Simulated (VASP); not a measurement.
These are PBEsol GGA, VASP's PBE PAW potentials (set 64) (plane waves; VASP 6.6.1) values and carry that method's errors.

The input files of a VASP run:

INCAR:
```
SYSTEM = Cr
PREC = Accurate
ENCUT = 520
EDIFF = 1E-7
NELM = 100
ALGO = Normal
LREAL = .FALSE.
LASPH = .TRUE.
ISMEAR = 1
SIGMA = 0.1
GGA = PS
LMAXMIX = 4
LWAVE = .FALSE.
LCHARG = .FALSE.
ISIF = 2
```

KPOINTS:
```
Automatic mesh
0
Gamma
13 13 13
0 0 0
```

POSCAR:
```
Cr
1
    2.7552981835     0.0000000000     0.0000000000
    0.0000000000     2.7552981835     0.0000000000
    0.0000000000     0.0000000000     2.7552981835
Cr
2
Direct
  0.0000000000   0.0000000000   0.0000000000
  0.5000000000   0.5000000000   0.5000000000
```

POTCAR, in this order: Cr_pv (PBE.64 set). Program: vasp_std.

The resulting files:

**OSZICAR**
```
       N       E                     dE             d eps       ncg     rms          rms(c)
DAV:   1     0.229886645988E+03    0.22989E+03   -0.14293E+04  2688   0.188E+03
DAV:   2    -0.155730159292E+02   -0.24546E+03   -0.24380E+03  2848   0.506E+02
DAV:   3    -0.237324191214E+02   -0.81594E+01   -0.80275E+01  3464   0.105E+02
DAV:   4    -0.238371683150E+02   -0.10475E+00   -0.10472E+00  3184   0.122E+01
DAV:   5    -0.238395277764E+02   -0.23595E-02   -0.23595E-02  3632   0.153E+00    0.221E+01
DAV:   6    -0.204787998149E+02    0.33607E+01   -0.17307E+01  2808   0.522E+01    0.238E+00
DAV:   7    -0.204309694980E+02    0.47830E-01   -0.21578E-01  2864   0.501E+00    0.147E+00
DAV:   8    -0.204038694761E+02    0.27100E-01   -0.24786E-02  3480   0.234E+00    0.224E-01
DAV:   9    -0.204035437644E+02    0.32571E-03   -0.25982E-03  3008   0.498E-01    0.900E-02
DAV:  10    -0.204035504441E+02   -0.66797E-05   -0.10053E-04  3608   0.103E-01    0.296E-02
DAV:  11    -0.204035435806E+02    0.68636E-05   -0.41206E-05  2872   0.832E-02    0.215E-03
DAV:  12    -0.204035453756E+02   -0.17950E-05   -0.66588E-07  3176   0.911E-03    0.217E-03
DAV:  13    -0.204035453343E+02    0.41284E-07   -0.11915E-07  1488   0.405E-03
   1 F= -.20403545E+02 E0= -.20403561E+02  d E =0.457352E-04
```

**OUTCAR**
```
------------------------ aborting loop because EDIFF is reached ----------------------------------------
  FORCE on cell =-STRESS in cart. coord.  units (eV):
  Direction    XX          YY          ZZ          XY          YZ          ZX
  --------------------------------------------------------------------------------------
  Total        2.6321451      2.6321451      2.6321451     -0.0000000      0.0000000     -0.0000000
  in kB      201.6111713    201.6111713    201.6111713     -0.0000000      0.0000000     -0.0000000
  external PRESSURE =     201.6111713 kB  Pullay stress =       0.0000000 kB
  volume of cell :       20.92
      direct lattice vectors                 reciprocal lattice vectors
     2.755298183  0.000000000  0.000000000     0.362937125  0.000000000  0.000000000
     0.000000000  2.755298183  0.000000000     0.000000000  0.362937125  0.000000000
     0.000000000  0.000000000  2.755298183     0.000000000  0.000000000  0.362937125
 POSITION                                       TOTAL-FORCE (eV/Angst)
 -----------------------------------------------------------------------------------
      0.00000      0.00000      0.00000        -0.000000     -0.000000     -0.000000
      1.37765      1.37765      1.37765         0.000000      0.000000      0.000000
 -----------------------------------------------------------------------------------
    total drift:                               -0.000000      0.000000      0.000000
  FREE ENERGIE OF THE ION-ELECTRON SYSTEM (eV)
  ---------------------------------------------------
  free  energy   TOTEN  =       -20.4035453343 eV

  energy  without entropy=      -20.4035910695  energy(sigma->0) =      -20.40356058
```
(Selected blocks of OUTCAR.)

**OUTCAR**
```
 val. band max:       12.2708644645   @ k =   0.4615   0.3846   0.0769

 cond. band min:      12.2997862178   @ k =   0.3077   0.0769   0.0769


 Fermi energy:        12.2920688061

 k-point     1 :       0.0000    0.0000    0.0000
  band No.  band energies     occupation
      1     -30.9900      2.00000
      2     -30.9900      2.00000
      3     -30.9900      2.00000
      4     -30.1361      2.00000
      5     -30.1361      2.00000
      6     -30.1361      2.00000
      7       4.0799      2.00000
      8       7.2942      2.00000
      9       7.2942      2.00000
     10      11.2490      2.00000
     11      11.2490      2.00000
     12      11.2490      2.00000
     13      13.5566     -0.00000
     14      13.5566     -0.00000
     15      15.1301      0.00000
     16      15.1301      0.00000

 k-point     2 :       0.0769    0.0000    0.0000
  band No.  band energies     occupation
      1     -30.9918      2.00000
      2     -30.9769      2.00000
      3     -30.9769      2.00000
      4     -30.1636      2.00000
      5     -30.1477      2.00000
      6     -30.1477      2.00000
      7       4.2232      2.00000
      8       7.3694      2.00000
      9       7.3866      2.00000
     10      11.2417      2.00000
     11      11.2417      2.00000
     12      11.2990      2.00000
     13      13.4468     -0.00000
     14      13.5981     -0.00000
     15      14.9314      0.00000
     16      14.9314      0.00000

 k-point     3 :       0.1538    0.0000    0.0000
  band No.  band energies     occupation
      1     -30.9945      2.00000
      2     -30.9384      2.00000
      3     -30.9384      2.00000
      4     -30.2415      2.00000
      5     -30.1820      2.00000
      6     -30.1820      2.00000
      7       4.6410      2.00000
      8       7.5926      2.00000
      9       7.6425      2.00000
     10      11.2288      2.00000
     11      11.2288      2.00000
     12      11.4471      2.00000
     13      13.1273     -0.00000
...
```

The compound is Cr in the bcc structure, run without magnetic order. This cell is one point of a volume scan, at 0.94 of the reference volume. The run is not spin-polarised, so no magnetic state was tried.
